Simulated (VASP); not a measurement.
# EuS (rocksalt prototype) (Fm-3m) in VASP: single point with PBEsol

Aim: the single point of EuS (rocksalt prototype) with PBEsol.

All numbers are computed with VASP 6.6.1; they aren't measurements. Logs are shortened: lines on timing, memory, paths and dates and some standing lists are left out, and cuts for length are marked.

### 1 The cell of the first run

The structure is cubic, space group Fm-3m (No. 225). Conventional cell: a = 5.998 Å, b = 5.998 Å, c = 5.998 Å, α = 90.00°, β = 90.00°, γ = 90.00°. Within 3.9 Å of Eu (site symmetry m-3m) lie 6 S at 3.00 Å. Within 3.9 Å of S (site symmetry m-3m) lie 6 Eu at 3.00 Å.

### 2 Single point, PBEsol, collinear spin, ferromagnetic start

File INCAR:

```
PREC = Accurate
ENCUT = 600
EDIFF = 1E-6
ISMEAR = -1
SIGMA = 0.05
LREAL = F
LASPH = T
NELM = 200
ALGO = Normal
ISIF = 2
LWAVE = F
LCHARG = F
ISPIN = 2
MAGMOM = 7 7 7 0 0 0
LORBIT = 11
LMAXMIX = 6
GGA = PS
NBANDS = 48
GGA_COMPAT = F
```

File KPOINTS:

```
Automatic mesh
0
Gamma
  6 6 6
```

File POSCAR:

```
EuS
1.0
    0.0000000000      2.9988572620      2.9988572620
    0.0000000000      2.9988572620     -2.9988572620
   -8.9965717860     -2.9988572620      0.0000000000
Eu S
3 3
Direct
    0.0000000000      0.0000000000      0.0000000000
    0.3333333330      0.3333333330      0.6666666670
    0.6666666670      0.6666666670      0.3333333330
    0.8333333330      0.8333333330      0.6666666670
    0.1666666670      0.1666666670      0.3333333330
    0.5000000000      0.5000000000      0.0000000000
```

Potentials or basis: VASP PAW PBE potentials, release 64 (Eu, S).

Command:

```console
$ cat potpaw_PBE.64/Eu/POTCAR potpaw_PBE.64/S/POTCAR > POTCAR
$ mpirun -np 1 vasp_std > vasp.out
```

OUTCAR:

```text
PREC = Accurate
   ENCUT = 600
   EDIFF = 1E-6
   ISMEAR = -1
   LREAL = F
   LASPH = T
   NELM = 200
   ISIF = 2
   ISPIN = 2
   LORBIT = 11
   GGA = PS

 ion  position               nearest neighbor table
   1  0.000  0.000  0.000-   4 3.00   5 3.00   6 3.00   6 3.00   6 3.00   6 3.00
   2  0.333  0.333  0.667-   6 3.00   4 3.00   4 3.00   4 3.00   4 3.00   5 3.00
   3  0.667  0.667  0.333-   6 3.00   5 3.00   5 3.00   5 3.00   5 3.00   4 3.00
   4  0.833  0.833  0.667-   1 3.00   2 3.00   2 3.00   2 3.00   2 3.00   3 3.00
   5  0.167  0.167  0.333-   1 3.00   3 3.00   3 3.00   3 3.00   3 3.00   2 3.00
   6  0.500  0.500  0.000-   2 3.00   3 3.00   1 3.00   1 3.00   1 3.00   1 3.00

  LATTYP: Found a body centered tetragonal cell.
 ALAT       =     4.2410246115
 C/A-ratio  =     4.2426406871

  Lattice vectors:

 A1 = (   8.9965717860,   0.0000000000,   2.9988572620)
 A2 = (   8.9965717860,   0.0000000000,  -2.9988572620)
 A3 = (  -8.9965717860,   2.9988572620,   0.0000000000)

Analysis of symmetry for initial positions (statically):
=====================================================================
 Subroutine PRICEL returns following result:

  LATTYP: Found a face centered cubic cell.
 ALAT       =     5.9977145210
[... 12 lines left out ...]
 Subroutine GETGRP returns: Found 16 space group operations
 (whereof 16 operations were pure point group operations)
 out of a pool of 16 trial point group operations.

The static configuration has the point symmetry D_4h.

Analysis of symmetry for dynamics (positions and initial velocities):
=====================================================================
 Subroutine PRICEL returns following result:

  LATTYP: Found a face centered cubic cell.
 ALAT       =     5.9977145210
[... 12 lines left out ...]
 Subroutine GETGRP returns: Found 16 space group operations
 (whereof 16 operations were pure point group operations)
 out of a pool of 16 trial point group operations.

The dynamic configuration has the point symmetry D_4h.

Analysis of structural, dynamic, and magnetic symmetry:
=====================================================================
 Subroutine PRICEL returns following result:

  LATTYP: Found a face centered cubic cell.
 ALAT       =     5.9977145210
[... 12 lines left out ...]
 Subroutine GETGRP returns: Found 16 space group operations
 (whereof 16 operations were pure point group operations)
 out of a pool of 16 trial point group operations.

The overall configuration has the point symmetry D_4h.

 Subroutine INISYM returns: Found 16 space group operations
 (whereof 16 operations are pure point group operations),
 and found     3 'primitive' translations

----------------------------------------------------------------------------------------

                                     Primitive cell

  volume of cell :      53.9383

  direct lattice vectors                    reciprocal lattice vectors
     2.998857259 -0.000000003  2.998857262     0.166730176 -0.166730176  0.166730176
     2.998857259  2.998857259  0.000000000     0.166730176  0.166730177 -0.166730176
    -0.000000009  2.998857253  2.998857262    -0.166730176  0.166730176  0.166730176

  length of vectors
     4.241024609  4.241024607  4.241024605     0.288785137  0.288785136  0.288785137

  position of ions in fractional coordinates (direct lattice)
     0.000000000  0.000000000  0.000000000
     0.500000000  0.500000002  0.500000000

  ion indices of the primitive-cell ions
   primitive index   ion index
                 1           1
                 2           4

----------------------------------------------------------------------------------------

 KPOINTS: Automatic mesh

Automatic generation of k-mesh.
 Grid dimensions read from file:
 generate k-points for:    6    6    6

 Generating k-lattice:

  Cartesian coordinates                     Fractional coordinates (reciprocal lattice)
    -0.009262788  0.027788363  0.027788363     0.166666667  0.000000000  0.000000000
    -0.009262788  0.027788363 -0.027788363     0.000000000  0.166666667  0.000000000
    -0.018525575  0.000000000  0.000000000     0.000000000  0.000000000  0.166666667

  Length of vectors
     0.040375555  0.040375555  0.018525575

  Shift w.r.t. Gamma in fractional coordinates (k-lattice)
     0.000000000  0.000000000  0.000000000

[... 35 lines left out ...]
   dimension x,y,z NGX =    36 NGY =   36 NGZ =   80
   dimension x,y,z NGXF=    72 NGYF=   72 NGZF=  160
   ions per type =               3   3
   NGX,Y,Z   is equivalent  to a cutoff of  14.11, 14.11, 14.02 a.u.
   NGXF,Y,Z  is equivalent  to a cutoff of  28.22, 28.22, 28.05 a.u.
 SYSTEM =  unknown system
   PREC   = accura    normal or accurate (medium, high low for compatibility)
   ISTART =      0    job   : 0-new  1-cont  2-samecut
   ICHARG =      2    charge: 1-file 2-atom 10-const
   ISPIN  =      2    spin polarized calculation?
   LNONCOLLINEAR =      F non collinear calculations
   LSORBIT =      F    spin-orbit coupling
   LASPH  =      T    aspherical Exc in radial PAW
   ENCUT  =  600.0 eV  44.10 Ry    6.64 a.u.   8.47  8.47 18.94*2*pi/ulx,y,z
   NELM   =    200;   NELMIN=  2; NELMDL= -5     # of ELM steps
   EDIFF  = 0.1E-05   stopping-criterion for ELM
   LREAL  =      F    real-space projection
   EDIFFG = 0.1E-04   stopping-criterion for IOM
   NSW    =      0    number of steps for IOM
   IBRION =     -1    ionic relax: 0-MD 1-quasi-New 2-CG
   NFREE  =      0    steps in history (QN), initial steepest desc. (CG)
   ISIF   =      2    stress and relaxation
   ISYM   =      2    0-nonsym 1-usesym 2-fastsym
   POTIM  = 0.5000    time-step for ionic-motion
   TEBEG  =    0.0;   TEEND  =   0.0 temperature during run
   PSTRESS=    0.0 pullay stress
   NELECT =      69.0000    total number of electrons
   NUPDOWN=      -1.0000    fix difference up-down
   EMIN   =  10.00;   EMAX   =-10.00  energy-range for DOS
   EFERMI =   0.00;   METHOD = LEGACY
   ISMEAR =    -1;   SIGMA  =   0.05  broadening in eV -4-tet -1-fermi 0-gaus
   EFERMI_NEDOS =   21; number of points for ismear=-14 and -15
   IALGO  =     38    algorithm
   IMIX   =      4    mixing-type and parameters
     AMIX     =   0.40;   BMIX     =  1.00
     AMIX_MAG =   1.60;   BMIX_MAG =  1.00
  volume/ion in A,a.u.               =      26.97       182.00
  Fermi-wavevector in a.u.,A,eV,Ry     =   1.232211  2.328541 20.658314  1.518343
  Thomas-Fermi vector in A             =   2.366990
   LORBIT       =     11    0 simple, 1 ext, 2 COOP (PROOUT), +10 PAW based schemes
   GGA     = PS    functional components
   LHFCALC =     F    Hartree Fock is set to
   AEXX    =    0.0000 exact exchange contribution
   IVDW    =     0    specifies the selected vdW correction
   LEPSILON=     F    determine dielectric tensor
   LRPA    =     F    only Hartree local field effects (RPA)
 spin polarized calculation
  energy-cutoff  :      600.00
  volume of cell :      161.81
 maximum number of plane-waves:      5430
 NGX is ok and might be reduce to    36
   NGX = 17   NGY = 17   NGZ = 37

 number of electron      69.0000010 magnetization      20.9184844

 Free energy of the ion-electron system (eV)
  ---------------------------------------------------
  ext. energy  EPLUGINS =         0.00000000
  ---------------------------------------------------
  free energy    TOTEN  =       -61.30852575 eV

  energy without entropy =      -61.27339426  energy(sigma->0) =      -61.29096001

 E-fermi :   4.0216     XC(G=0):  -9.7357

 val. band max:        3.9989512155   @ k =   0.5000   0.5000   0.1667
 cond. band min:       4.0257337129   @ k =   0.0000   0.0000   0.1667
 fundamental gap:      0.0267824974
 Fermi energy:         4.0216009742

 spin component 1

 k-point     1 :       0.0000    0.0000    0.0000
  band No.  band energies     occupation
      1     -37.5034      1.00000
      2     -37.4918      1.00000
      3     -37.4918      1.00000
      4     -16.3963      1.00000
      5     -16.3963      1.00000
      6     -16.2776      1.00000
[... 1165 lines left out ...]
     45       3.8871      0.93648
     46       3.9776      0.70684

 [... further k-points ...]

 spin component 2

 k-point     1 :       0.0000    0.0000    0.0000
  band No.  band energies     occupation
      1     -34.4442      1.00000
      2     -34.4280      1.00000
      3     -34.4280      1.00000
      4     -14.2175      1.00000
      5     -14.2175      1.00000
      6     -14.0407      1.00000
[... 1165 lines left out ...]
     45       8.4543      0.00000
     46       8.4555      0.00000

 [... further k-points ...]

 [bands above 46 left out]

------------------------ aborting loop because EDIFF is reached ----------------------------------------

  FORCE on cell =-STRESS in cart. coord.  units (eV):
  Direction    XX          YY          ZZ          XY          YZ          ZX
  --------------------------------------------------------------------------------------
  -------------------------------------------------------------------------------------
  Total       -6.4982795     -6.5005687     -6.5005687      0.0000000      0.0000000      0.0000000
  in kB      -64.3413745    -64.3640410    -64.3640410      0.0000000      0.0000000      0.0000000
  external PRESSURE =     -64.3564855 kB  Pullay stress =       0.0000000 kB

 VOLUME and BASIS-vectors are now :
 -----------------------------------------------------------------------------
  energy-cutoff  :      600.00
  volume of cell :      161.81
      direct lattice vectors                 reciprocal lattice vectors
     0.000000000  2.998857262  2.998857262    -0.055576725  0.166730176  0.166730176
     0.000000000  2.998857262 -2.998857262    -0.055576725  0.166730176 -0.166730176
    -8.996571786 -2.998857262  0.000000000    -0.111153451  0.000000000  0.000000000

 POSITION                                       TOTAL-FORCE (eV/Angst)
 -----------------------------------------------------------------------------------
      0.00000      0.00000      0.00000        -0.000000     -0.000000      0.000000
     -5.99771     -0.00000      0.00000        -0.000000      0.000000      0.000000
     -2.99886      2.99886      0.00000         0.000000     -0.000000      0.000000
     -5.99771      2.99886      0.00000        -0.000000      0.000000     -0.000000
     -2.99886      0.00000      0.00000        -0.000000      0.000000     -0.000000
      0.00000      2.99886      0.00000        -0.000000      0.000000     -0.000000
 -----------------------------------------------------------------------------------
    total drift:                                0.000000      0.000000     -0.000000

  FREE ENERGIE OF THE ION-ELECTRON SYSTEM (eV)
  ---------------------------------------------------
  free  energy   TOTEN  =       -61.3085257527 eV

  energy  without entropy=      -61.2733942577  energy(sigma->0) =      -61.29096001

 total charge

# of ion       s       p       d       f       tot
--------------------------------------------------
    1        2.023   5.723   0.300   6.648  14.693
    2        2.023   5.723   0.300   6.648  14.693
    3        2.023   5.723   0.300   6.648  14.693
    4        1.311   2.394   0.000   0.000   3.705
    5        1.311   2.394   0.000   0.000   3.705
    6        1.311   2.394   0.000   0.000   3.705
--------------------------------------------------
tot          9.999  24.350   0.901  19.944  55.194

 magnetization (x)

# of ion       s       p       d       f       tot
--------------------------------------------------
    1       -0.012  -0.101   0.089   6.619   6.594
    2       -0.012  -0.101   0.089   6.619   6.594
    3       -0.012  -0.101   0.089   6.619   6.594
    4       -0.007  -0.066   0.000   0.000  -0.073
    5       -0.007  -0.066   0.000   0.000  -0.073
    6       -0.007  -0.066   0.000   0.000  -0.073
--------------------------------------------------
tot         -0.056  -0.501   0.267  19.856  19.565
```

Wall time 28 min (1 thread of Intel Xeon 6975P-C (Granite Rapids), shared host); peak memory 0.67 GiB.

What came out:

* Free energy: -61.3085 eV
* Pressure: -6.4 GPa
* Net moment: 20.92 μB per cell
* Site moments: Eu +6.59; S -0.07 μB
* Valence electrons inside the program's atomic spheres: Eu 14.69; S 3.71

Levels at points of the mesh, in eV from the Fermi level:
Spin up:
| k point | band 42 | band 43 | band 44 | band 45 | band 46 | band 47 | band 48 |
| --- | --- | --- | --- | --- | --- | --- | --- |
| (0.00, 0.00, 0.00) | -0.11 | -0.11 | -0.11 | 0.04 | 0.04 | 0.04 | 0.60 |
| (0.50, 0.00, 0.00) | -0.27 | -0.27 | -0.27 | -0.26 | 2.08 | 2.08 | 2.80 |
| (0.50, 0.50, 0.00) | -0.28 | -0.22 | -0.22 | -0.11 | -0.11 | 0.75 | 0.75 |
| (0.00, 0.00, 0.50) | -0.11 | -0.08 | -0.08 | -0.08 | -0.08 | 0.48 | 0.48 |
Spin down:
| k point | band 21 | band 22 | band 23 | band 24 | band 25 | band 26 | band 27 | band 28 |
| --- | --- | --- | --- | --- | --- | --- | --- | --- |
| (0.00, 0.00, 0.00) | -2.91 | -2.57 | -2.57 | -2.57 | 0.17 | 0.17 | 1.19 | 1.79 |
| (0.50, 0.00, 0.00) | -3.62 | -3.62 | -3.44 | -3.44 | 2.36 | 2.36 | 2.74 | 3.36 |
| (0.50, 0.50, 0.00) | -3.31 | -3.31 | -2.93 | -2.93 | -0.18 | 1.02 | 1.02 | 3.34 |
| (0.00, 0.00, 0.50) | -2.74 | -2.74 | -2.74 | -2.74 | -0.18 | 1.08 | 1.08 | 1.98 |

Caveat: the PAW data sets were made with another functional, which shifts forces and pressure a little; spin-orbit coupling is left out, which moves the levels of the heavy elements; without U or exact exchange the f levels are misplaced, which can shift volumes. The state reached can hang on the start; a lower one may exist.
